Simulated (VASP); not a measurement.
Given:

```xyz
20
Lattice="3.2063 0.0000 0.0000 0.0000 4.5344 0.0000 0.0000 0.0000 31.0792" Properties=species:S:1:pos:R:3 pbc="T T T"
Hf     0.0000     0.0000     8.3254
Hf     1.6031     2.2672     9.9286
Hf     0.0000     0.0000    11.5317
Hf     1.6031     2.2672    13.1349
Hf     0.0000     0.0000    14.7380
Hf     1.6031     2.2672    16.3412
Hf     0.0000     0.0000    17.9443
Hf     1.6031     2.2672    19.5475
Hf     0.0000     0.0000    21.1506
Hf     1.6031     2.2672    22.7538
N      1.6031     0.0000     9.9286
N      0.0000     2.2672     8.3254
N      1.6031     0.0000    13.1349
N      0.0000     2.2672    11.5317
N      1.6031     0.0000    16.3412
N      0.0000     2.2672    14.7380
N      1.6031     0.0000    19.5475
N      0.0000     2.2672    17.9443
N      1.6031     0.0000    22.7538
N      0.0000     2.2672    21.1506
```

These are PBE GGA, VASP's PBE PAW potentials (set 64) (plane waves; VASP 6.6.1) values and carry that method's errors. Settings: PREC = Normal, LREAL = Auto, EDIFF = 1E-5, 450 eV cut-off, 9×6×1 Γ-centred mesh, first-order Methfessel-Paxton smearing of 0.10 eV, potentials Hf_pv N.

At this cut-off the stress carries a Pulay error, which pulls relaxed volumes low.

**Question.** The ions are relaxed. Which structure does the run end with?

**Answer.** 
```xyz
20
Lattice="3.2063 0.0000 0.0000 0.0000 4.5344 0.0000 0.0000 0.0000 31.0792" Properties=species:S:1:pos:R:3 pbc="T T T"
Hf     0.0000     0.0000     8.3790
Hf     1.6031     2.2672     9.8360
Hf     0.0000     0.0000    11.5001
Hf     1.6031     2.2672    13.1469
Hf     0.0000     0.0000    14.7578
Hf     1.6031     2.2672    16.3214
Hf     0.0000     0.0000    17.9323
Hf     1.6031     2.2672    19.5792
Hf     0.0000     0.0000    21.2432
Hf     1.6031     2.2672    22.7002
N      1.6031     0.0000     9.8894
N      0.0000     2.2672     8.4142
N      1.6031     0.0000    13.1306
N      0.0000     2.2672    11.5344
N      1.6031     0.0000    16.3540
N      0.0000     2.2672    14.7253
N      1.6031     0.0000    19.5449
N      0.0000     2.2672    17.9486
N      1.6031     0.0000    22.6650
N      0.0000     2.2672    21.1898
```

**Question.** How much energy does the relaxation gain?

**Answer.** The energy (σ→0) changes by -16.7 meV/atom, in 7 ionic steps.

| step | E(σ→0) (eV) | max force (eV/Å) | pressure (GPa) | volume (Å³) |
|---|---|---|---|---|
| 1 | -212.4358 | 1.580 | -2.79 | 451.85 |
| 2 | -212.7385 | 0.407 | -2.13 | 451.85 |
| 3 | -212.7588 | 0.172 | -1.83 | 451.85 |
| 4 | -212.7588 | 0.162 | -1.80 | 451.85 |
| 5 | -212.7678 | 0.101 | -1.68 | 451.85 |
| 6 | -212.7690 | 0.088 | -1.62 | 451.85 |
| 7 | -212.7705 | 0.016 | -1.61 | 451.85 |

The cell is a thin slab with vacuum, built from HfN (rock salt): (110) face.
